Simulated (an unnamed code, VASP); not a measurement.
## SiC (wurtzite SiC, size series) in two plane-wave programs

Wanted: the spread between two codes on one cell, functional and k mesh. Of the first pair: The structure shown is the start of the unnamed-code relaxation below; VASP solves that cell, so the two are compared at the walk's first step.

Main program and level: unnamed code; plane waves, with VASP 6.6.1 beside it; PBE.

### Step 1. Starting point

The cell holds 200 atoms: 100 Si and 100 C. Its edges and angles: a = 15.380 Å, b = 15.380 Å, c = 10.096 Å, α = 90.0°, β = 90.0°, γ = 120.0°. It derives from SiC (wurtzite), repeated 5×5×2. As first built, before any earlier steps moved the atoms or strained the cell (in the runner's words): wurtzite SiC (a = 3.076 A, c = 5.048 A), 5 x 5 x 2 conventional cells; every coordinate displaced by a Gaussian of 0.08 A. Nearest the centre at fractional (0.806, 0.609, 0.494): Si95 at 0.00 Å, C171 at 1.77 Å, C194 at 1.85 Å, C195 at 1.85 Å, C191 at 2.00 Å, Si99 at 2.83 Å, Si94 at 2.84 Å, Si19 at 2.88 Å.

### Step 2. The unnamed code: relaxation, PBE

The unnamed code runs on its PAW soft_1 files.

The two programs are compared at the cell with which this relaxation starts, whose forces are those of its first step.

File input.yaml:

```yaml
crystal:
  lattice:
    - [15.38, 0.0, 0.0]
    - [-7.69, 13.319470710204666, 0.0]
    - [0.0, 0.0, 10.096]
  atoms:
    - { symbol: Si, position: [0.007198643973515533, 0.0025176723892373896, 0.0020375633064917955] }
    - { symbol: C, position: [0.06298106384045368, 0.13689123593648192, 0.06487755872443472] }
    - { symbol: Si, position: [0.06553750439729648, 0.13663568959618697, 0.25402099036652365] }
    - { symbol: C, position: [0.004008064836439464, 0.00547444243563031, 0.30756743628993183] }
    - { symbol: Si, position: [0.0007946145573683406, 0.0034504674050321164, 0.4923402644412764] }
    - { symbol: C, position: [0.07319660900639031, 0.13752420125681988, 0.5602722493013093] }
    - { symbol: Si, position: [0.07696549926763134, 0.14873742489701666, 0.7515375759438907] }
    - { symbol: C, position: [0.001344756386718305, 0.0028518413121124226, 0.8142691048048265] }
    - { symbol: Si, position: [0.01074346593253181, 0.2026909522868805, 0.010308001099016417] }
    - { symbol: C, position: [0.07422095822670588, 0.32620481336188517, 0.06461310568693447] }
    - { symbol: Si, position: [0.06617373936509753, 0.3283349459535809, 0.2533756773015442] }
    - { symbol: C, position: [0.0007330395336974982, 0.19843230368832065, 0.3181629357541099] }
    - { symbol: Si, position: [0.001953587111198035, 0.20921233624943117, 0.5063239529443155] }
    - { symbol: C, position: [0.06050501195880719, 0.33427919078267904, 0.558016723102764] }
    - { symbol: Si, position: [0.05747045314572295, 0.32962425807396334, 0.7598449856696632] }
    - { symbol: C, position: [0.00452081927410454, 0.2084955296851992, 0.821310988205263] }
    - { symbol: Si, position: [0.996398635495938, 0.40914614970516355, 7.16238876666003e-05] }
    - { symbol: C, position: [0.04578218820778268, 0.5207542213779193, 0.06231554674052453] }
    - { symbol: Si, position: [0.06323775322226355, 0.5325106499897282, 0.2675796196223953] }
    - { symbol: C, position: [0.9968234328932999, 0.4012387271988119, 0.30716186780510485] }
    - { symbol: Si, position: [0.008589110704835165, 0.4106102576530555, 0.4938102049901414] }
    - { symbol: C, position: [0.061765611025364514, 0.5176269120964795, 0.5733472856068162] }
    - { symbol: Si, position: [0.05923238357288119, 0.5324749903994568, 0.7375433572957591] }
    - { symbol: C, position: [0.9935066182528922, 0.403211385918132, 0.8195715442730003] }
    - { symbol: Si, position: [0.0008828081738091791, 0.6026029816804466, 0.9892125437316851] }
    - { symbol: C, position: [0.07736165502297176, 0.7277037883170665, 0.061009175178865845] }
    - { symbol: Si, position: [0.05340143371155965, 0.7260983509003919, 0.25921733445813583] }
    - { symbol: C, position: [0.002148943810202121, 0.6092793078193706, 0.3221257637228837] }
    - { symbol: Si, position: [0.9862622561115253, 0.5936915631790356, 0.5011554283683394] }
    - { symbol: C, position: [0.07280542879397132, 0.7421419848556873, 0.5750931791465252] }
    - { symbol: Si, position: [0.07641551919682066, 0.7468179122125863, 0.7649245067963347] }
    - { symbol: C, position: [0.009385050724332315, 0.6036078781915674, 0.8164936732781086] }
    - { symbol: Si, position: [0.9962170276508489, 0.8113115894751263, 0.9990551028319401] }
    - { symbol: C, position: [0.06268189511051452, 0.9329253209608631, 0.07179329100563347] }
    - { symbol: Si, position: [0.05712693607199337, 0.9316175172560905, 0.2683345335298823] }
    - { symbol: C, position: [0.9992946293234324, 0.8025123380014632, 0.30773783621457285] }
    - { symbol: Si, position: [0.9921525852179148, 0.7971127341020842, 0.4872375191274227] }
    - { symbol: C, position: [0.06361669926649505, 0.9373179116393027, 0.5628964761431773] }
    - { symbol: Si, position: [0.0644975241977444, 0.9323376758748124, 0.7597468408391377] }
    - { symbol: C, position: [0.9881772334473783, 0.7992753647575691, 0.7993471141337416] }
    - { symbol: Si, position: [0.20157140911322705, 0.0027902737918086033, 0.9962233187661788] }
    - { symbol: C, position: [0.2734615417554334, 0.14362942906798398, 0.0598947424512506] }
    - { symbol: Si, position: [0.2703896511715166, 0.13844126170776547, 0.24723030532967358] }
    - { symbol: C, position: [0.19244423491204882, 0.9986779905511252, 0.32433177688608045] }
    - { symbol: Si, position: [0.21045259788444864, 0.0028160657505768186, 0.49846239450763574] }
    - { symbol: C, position: [0.2781850871377789, 0.12406329461593459, 0.5682723058458706] }
    - { symbol: Si, position: [0.281057750708844, 0.14035175884035203, 0.7549821039372784] }
    - { symbol: C, position: [0.1988759480455588, 0.9923885722640942, 0.8179198452117481] }
    - { symbol: Si, position: [0.19618987256623166, 0.19801959070215466, 0.9907148936143667] }
    - { symbol: C, position: [0.2644137946058799, 0.32179641107569196, 0.052854443248411875] }
    - { symbol: Si, position: [0.26638409764309007, 0.3315789738156882, 0.2561858634453997] }
[... 46 lines left out ...]
    - { symbol: Si, position: [0.4019435049271998, 0.4010125685360427, 0.008264318603288908] }
    - { symbol: C, position: [0.4705115606475027, 0.5313146827736587, 0.06027707999398965] }
    - { symbol: Si, position: [0.46424679082901416, 0.5257071611633232, 0.2478315622094983] }
    - { symbol: C, position: [0.40446870404878477, 0.39455866312801435, 0.318049037448368] }
    - { symbol: Si, position: [0.4106976016518836, 0.41302841950079827, 0.49066646845417655] }
    - { symbol: C, position: [0.4673165355160152, 0.5332848078068122, 0.5578679563022654] }
    - { symbol: Si, position: [0.46902010588689286, 0.5383920741370595, 0.748575786256429] }
    - { symbol: C, position: [0.40270923033288086, 0.40571932624013135, 0.8302785635653728] }
    - { symbol: Si, position: [0.4052010567469018, 0.5969817680061991, 0.9970453608235075] }
    - { symbol: C, position: [0.46959768809625774, 0.736592298183654, 0.060376497847772576] }
    - { symbol: Si, position: [0.4683059677123578, 0.7384299131430757, 0.24199356069580322] }
    - { symbol: C, position: [0.3961215207886966, 0.6037815369259293, 0.31092206863584204] }
    - { symbol: Si, position: [0.4063965634812483, 0.6052937975630598, 0.5020049153906142] }
    - { symbol: C, position: [0.4617086519335689, 0.7190472728006867, 0.5572620199101617] }
    - { symbol: Si, position: [0.4607937254229059, 0.720224389617529, 0.7565947230405431] }
    - { symbol: C, position: [0.39075189043214476, 0.5974687347578298, 0.8061548892845037] }
    - { symbol: Si, position: [0.4091720631851454, 0.7970013308509126, 0.9976312283986934] }
    - { symbol: C, position: [0.45857969572287366, 0.9239205416278022, 0.05308665942563404] }
    - { symbol: Si, position: [0.4622515208773406, 0.9290683846240789, 0.2643821767019534] }
    - { symbol: C, position: [0.39142850236236776, 0.7964223434581595, 0.329332665458752] }
    - { symbol: Si, position: [0.399784598114306, 0.7993427678947882, 0.48906752090581074] }
    - { symbol: C, position: [0.4647842801795133, 0.9334395401062024, 0.5639776210533061] }
    - { symbol: Si, position: [0.4763633614368371, 0.9330630504778076, 0.7550394898566858] }
    - { symbol: C, position: [0.4045740897098377, 0.8063433727322097, 0.7955763824988895] }
    - { symbol: Si, position: [0.604161117885763, 0.0047151616623437136, 0.9866740114763661] }
    - { symbol: C, position: [0.667753819301677, 0.13594865018891414, 0.06634235120774222] }
    - { symbol: Si, position: [0.6658332554048466, 0.13431715720738843, 0.2517889872306129] }
    - { symbol: C, position: [0.6021466418557758, 0.001274554216649787, 0.3070084472674635] }
    - { symbol: Si, position: [0.598413148847038, 0.006243217417541323, 0.499099016637865] }
    - { symbol: C, position: [0.6723117435162592, 0.1407129679387049, 0.5703786730223964] }
    - { symbol: Si, position: [0.662175511918762, 0.11661091682056378, 0.7506517991485601] }
    - { symbol: C, position: [0.6057589780932968, 0.004458267605667343, 0.807674026654276] }
    - { symbol: Si, position: [0.5959619842850672, 0.20408979686124012, 0.013643833775515847] }
    - { symbol: C, position: [0.6561700933265097, 0.3331274702150039, 0.07090352239564744] }
    - { symbol: Si, position: [0.6694457102776393, 0.3307713933238132, 0.2592722530474414] }
    - { symbol: C, position: [0.6009930313458414, 0.19356319718098985, 0.32239710981086556] }
    - { symbol: Si, position: [0.6030934319525895, 0.21092015108699375, 0.49599855803696047] }
    - { symbol: C, position: [0.6665183520445365, 0.3323922854816572, 0.5583708171652667] }
    - { symbol: Si, position: [0.670551089382373, 0.32926299784531804, 0.7584990585160852] }
    - { symbol: C, position: [0.6007937283392754, 0.19502863104912327, 0.8143050801723328] }
    - { symbol: Si, position: [0.5922094071278017, 0.4072372626979547, 0.007042839005088846] }
    - { symbol: C, position: [0.6717431665073166, 0.538599949788145, 0.061575247059579404] }
    - { symbol: Si, position: [0.6604128961350026, 0.5270841583775772, 0.23803223807198304] }
    - { symbol: C, position: [0.5962553364735292, 0.39355598062930774, 0.29940132594236946] }
    - { symbol: Si, position: [0.5941538793267229, 0.39471929651175797, 0.5083072221171425] }
    - { symbol: C, position: [0.6800478968231245, 0.5286893432583397, 0.5462409026381178] }
    - { symbol: Si, position: [0.6699703065602883, 0.5347403087865505, 0.7389137158494955] }
    - { symbol: C, position: [0.5993945869105853, 0.40082402182726184, 0.8030368768376753] }
    - { symbol: Si, position: [0.5961588574564156, 0.5986820403301413, 0.004408956270058939] }
    - { symbol: C, position: [0.6657194626929009, 0.7327129343675272, 0.053873639341629] }
    - { symbol: Si, position: [0.6586295779451734, 0.7288557501874106, 0.24768870867564466] }
    - { symbol: C, position: [0.5964659770939661, 0.5974144043081557, 0.30922359485323603] }
    - { symbol: Si, position: [0.5904409634237837, 0.5935527733058549, 0.49255410894080853] }
    - { symbol: C, position: [0.6771511650281783, 0.7434623596015865, 0.5633323905380907] }
    - { symbol: Si, position: [0.6565659917792568, 0.7287115150590279, 0.7466510894644851] }
    - { symbol: C, position: [0.6042969809627082, 0.5995149824854693, 0.8179019744436371] }
    - { symbol: Si, position: [0.5942620741633327, 0.7960243038380757, 0.998771458848151] }
    - { symbol: C, position: [0.6744183318504592, 0.9370952406629924, 0.07261629107937863] }
    - { symbol: Si, position: [0.6643905860716637, 0.9250220142451191, 0.251799658563249] }
    - { symbol: C, position: [0.5963724068087235, 0.7945197534646011, 0.30347253306645805] }
    - { symbol: Si, position: [0.5983623553046865, 0.7915406242360551, 0.5003571737760931] }
    - { symbol: C, position: [0.6585060368562613, 0.9291666961668572, 0.553594767652887] }
    - { symbol: Si, position: [0.6612686856992539, 0.9415481598425717, 0.749754406845121] }
    - { symbol: C, position: [0.595320194252546, 0.8006746122194796, 0.8052685262633255] }
    - { symbol: Si, position: [0.7970117728588421, 0.9926765426694766, 0.988335001743036] }
    - { symbol: C, position: [0.8723582035561259, 0.13165166815775783, 0.06404209292966621] }
    - { symbol: Si, position: [0.8710078759134058, 0.12645924065302638, 0.2369653655311631] }
    - { symbol: C, position: [0.8085569883931918, 0.01794700262469323, 0.32049857928080494] }
    - { symbol: Si, position: [0.7923423182877452, 0.9916475948722022, 0.5099704732158716] }
    - { symbol: C, position: [0.8577803032440724, 0.1291243196880188, 0.5593925877167089] }
    - { symbol: Si, position: [0.8726974476545958, 0.13945851180215182, 0.7533930211824686] }
    - { symbol: C, position: [0.7940546935995265, 0.9981999941556912, 0.8157595843355528] }
    - { symbol: Si, position: [0.7984620322975119, 0.2086097140231431, 0.007635876419545971] }
    - { symbol: C, position: [0.8665757218720458, 0.3427434427214907, 0.0710419995371077] }
    - { symbol: Si, position: [0.8669960895473361, 0.3422134485509604, 0.24013383838034588] }
    - { symbol: C, position: [0.8058326711773343, 0.19240095557570663, 0.3144189853149872] }
    - { symbol: Si, position: [0.8010277135964886, 0.1977904103626494, 0.5056065328805827] }
    - { symbol: C, position: [0.8697639546119542, 0.32421176286685555, 0.5525805073848823] }
    - { symbol: Si, position: [0.8587905587966853, 0.32888577592639084, 0.75770766688191] }
    - { symbol: C, position: [0.8021198436605967, 0.20111736184102624, 0.8014175819088887] }
    - { symbol: Si, position: [0.7973231962107956, 0.4031085356579489, 0.9979313174881588] }
    - { symbol: C, position: [0.8497898057433035, 0.5334887128089331, 0.0713151978940017] }
    - { symbol: Si, position: [0.8600491372127025, 0.5367436768589824, 0.2497677196297479] }
    - { symbol: C, position: [0.8068455957318911, 0.40353491101752986, 0.3005711741877401] }
    - { symbol: Si, position: [0.7982569668099894, 0.40668290036895366, 0.49152271834089734] }
    - { symbol: C, position: [0.8645482171485304, 0.5291580991046019, 0.5666275683210514] }
    - { symbol: Si, position: [0.8675637210570616, 0.5350590929659006, 0.7494058881426887] }
    - { symbol: C, position: [0.8120768060070105, 0.3988802491947508, 0.8068732496549603] }
    - { symbol: Si, position: [0.7973596113467718, 0.607313995013729, 0.0016840209851274276] }
    - { symbol: C, position: [0.8694364617501276, 0.7365504548340807, 0.06802146367186664] }
    - { symbol: Si, position: [0.865472967711389, 0.7299730915511028, 0.26182757182027794] }
    - { symbol: C, position: [0.8099943517297212, 0.6022067975059132, 0.31154769206895605] }
    - { symbol: Si, position: [0.8055304055186071, 0.6089537516764423, 0.4937245110331291] }
    - { symbol: C, position: [0.8641183088861967, 0.733518608236072, 0.5753333432523166] }
    - { symbol: Si, position: [0.8504436992016581, 0.7199617583668261, 0.751884468343893] }
    - { symbol: C, position: [0.8013241144729338, 0.5968434473670562, 0.8020425755631502] }
    - { symbol: Si, position: [0.7987106212385185, 0.8030714967010554, 0.9845821119946663] }
    - { symbol: C, position: [0.8703880954259154, 0.9385760304046289, 0.0576326555856925] }
    - { symbol: Si, position: [0.8578929806758913, 0.9313108999323152, 0.25201356848831724] }
    - { symbol: C, position: [0.7910030169745275, 0.7911959201563259, 0.31098912224990605] }
    - { symbol: Si, position: [0.7918556687495949, 0.7858227053595138, 0.4938558623213157] }
    - { symbol: C, position: [0.8763622957303767, 0.9346249185609106, 0.5612876359255057] }
    - { symbol: Si, position: [0.8718431084987227, 0.9339927512334407, 0.7478160924564802] }
    - { symbol: C, position: [0.7985147746542841, 0.8013094609914272, 0.8137585233096528] }
kpoints:
  mp_grid:
    grid: [1, 1, 1]
hamiltonian:
  xc: pbe
  pseudopotentials:
    kind: paw
    xc_functional: pbe
    paw:
      folder: "./paw"
scf:
  occupations:
    method: fermi_dirac
    width: 0.025
relax:
  f_tol: 0.05
  max_steps: 120
output:
  forces: true
```

Run with:

```
> python defect.py
```

This run, without the script's others, took 78 s on 4 threads of Intel Xeon Platinum 8488C (Sapphire Rapids), shared host.

### Step 3. VASP: single point, PBE, start cell, pair 1

The same cell, functional, mesh and smearing now go to VASP, with its own data sets.

Lines of VASP's logs that name or quote its potential files are left out.

File INCAR:

```
SYSTEM = SiC
PREC = Accurate
ENCUT = 520
EDIFF = 1E-06
NELM = 120
ISMEAR = -1
SIGMA = 0.025
LREAL = Auto
ALGO = Normal
GGA = PE
NBANDS = 540
LORBIT = 11
LWAVE = .FALSE.
LCHARG = .FALSE.
ISIF = 2
LASPH = .TRUE.
GGA_COMPAT = .FALSE.
EFERMI = MIDGAP
```

File POSCAR:

```
SiC
1.0
   15.3800000000      0.0000000000      0.0000000000
   -7.6900000000     13.3194710000      0.0000000000
    0.0000000000      0.0000000000     10.0960000000
Si C
100 100
Direct
    0.0072003403      0.0025151149      0.0020404120
    0.0655344429      0.1366345555      0.2540213946
[... 11 atom lines left out ...]
    0.0533985567      0.7260949027      0.2592214739
    0.9862621992      0.5936947496      0.5011588748
    0.0764121244      0.7468164464      0.7649267036
[... 2 atom lines left out ...]
    0.9921511970      0.7971112366      0.4872424723
[... 46 atom lines left out ...]
    0.6694429145      0.3307713947      0.2592709984
[... 1 atom line left out ...]
    0.6705479379      0.3292623258      0.7584984152
[... 1 atom line left out ...]
    0.6604153106      0.5270854976      0.2380348653
    0.5941559801      0.3947228835      0.5083102219
    0.6699725099      0.5347434594      0.7389164025
[... 1 atom line left out ...]
    0.6586291477      0.7288577752      0.2476921553
    0.5904431508      0.5935521013      0.4925515055
    0.6565682266      0.7287151269      0.7466521395
[... 13 atom lines left out ...]
    0.8600477711      0.5367405357      0.2497721870
    0.7982568836      0.4066828180      0.4915213946
    0.8675619034      0.5350587872      0.7494057052
[... 1 atom line left out ...]
    0.8654758654      0.7299764383      0.2618264659
    0.8055286214      0.6089506107      0.4937202853
    0.8504421512      0.7199610255      0.7518819334
[... 2 atom lines left out ...]
    0.7918564324      0.7858194969      0.4938589540
[... 14 atom lines left out ...]
    0.0021502300      0.6092809542      0.3221275753
    0.0728055625      0.7421390835      0.5750891442
    0.0093838009      0.6036050531      0.8164916799
[... 1 atom line left out ...]
    0.9992910854      0.8025093489      0.3077357369
    0.0636142402      0.9373195077      0.5628961965
    0.9881738034      0.7992734847      0.7993462758
[... 30 atom lines left out ...]
    0.4673196754      0.5332869451      0.5578645008
[... 15 atom lines left out ...]
    0.6665216379      0.3323930808      0.5583696513
[... 1 atom line left out ...]
    0.6717459692      0.5386024715      0.0615788431
    0.5962594308      0.3935591736      0.2994057052
    0.6800482947      0.5286921680      0.5462361331
    0.5993990605      0.4008267295      0.8030408082
[... 1 atom line left out ...]
    0.5964623837      0.5974111134      0.3092214739
    0.6771528554      0.7434604573      0.5633320127
    0.6042950110      0.5995132990      0.8178981775
[... 12 atom lines left out ...]
    0.8497877408      0.5334896559      0.0713153724
    0.8068465471      0.4035370474      0.3005744849
    0.8645463162      0.5291576520      0.5666303487
    0.8120808959      0.3988822079      0.8068740095
    0.8694404872      0.7365532760      0.0680170365
    0.8099924671      0.6022086012      0.3115491284
    0.8641202693      0.7335201225      0.5753367670
    0.8013201300      0.5968405202      0.8020404120
[... 1 atom line left out ...]
    0.7910006638      0.7911950858      0.3109845483
    0.8763628179      0.9346242054      0.5612916006
    0.7985149083      0.8013081000      0.8137579239
```

File KPOINTS:

```
Automatic mesh
0
Gamma
1 1 1
0 0 0
```

PAW data sets: Si and C (PBE family, release 64).

Run with:

```
> export OMP_NUM_THREADS=4
> mpirun -np 1 vasp_gam
```

The log of the run:

```text
[banner, memory and clock lines left out]
running    1 mpi-ranks, on    1 nodes
[...]
Offloading initialized ...    1 GPUs detected
[...]
LDA part: xc-table for (Slater+PW92), standard interpolation
 POSCAR, INCAR and KPOINTS ok, starting setup
[...]
entering main loop
       N       E                     dE             d eps       ncg     rms          rms(c)
DAV:   1     0.482409715954E+04    0.48241E+04   -0.41850E+05  1080   0.142E+03
DAV:   2    -0.110586243382E+04   -0.59300E+04   -0.55594E+04  1372   0.287E+02
DAV:   3    -0.164096082648E+04   -0.53510E+03   -0.52905E+03  1312   0.827E+01
DAV:   4    -0.165524970623E+04   -0.14289E+02   -0.14213E+02  1304   0.150E+01
[...]
DAV:  16    -0.145412387765E+04   -0.37415E-05   -0.73603E-06  1216   0.358E-03    0.434E-03
DAV:  17    -0.145412387896E+04   -0.13102E-05   -0.12273E-06   696   0.160E-03    0.196E-03
DAV:  18    -0.145412387900E+04   -0.36243E-07   -0.69358E-07   672   0.107E-03
   1 F= -.14541239E+04 E0= -.14541239E+04  d E =-.150853E-13
```

From OUTCAR (step 3):

```text
  FREE ENERGIE OF THE ION-ELECTRON SYSTEM (eV)
  ---------------------------------------------------
  free  energy   TOTEN  =     -1454.1238789987 eV

  energy  without entropy=    -1454.1238789987  energy(sigma->0) =    -1454.12387900
```

The run ends at a pressure of 9.35 GPa, with forces up to 11 eV/Å.

(Continued in part 2 of 2.)

[Lines on the potential files, build, host, timing and source positions are cut from VASP's logs without a mark.]

[Logs are printed without paths, hosts, clocks, repeated set-up lines and the standing remarks that a program may print on its own settings, such as how far it seeks lower states.]

[Hosts, paths, dates, database ids (printed as entryN), source tags and the programs' standing remarks are cut or masked in the printed files.]

[VASP runs that did not converge can be left out without a line of their own.]
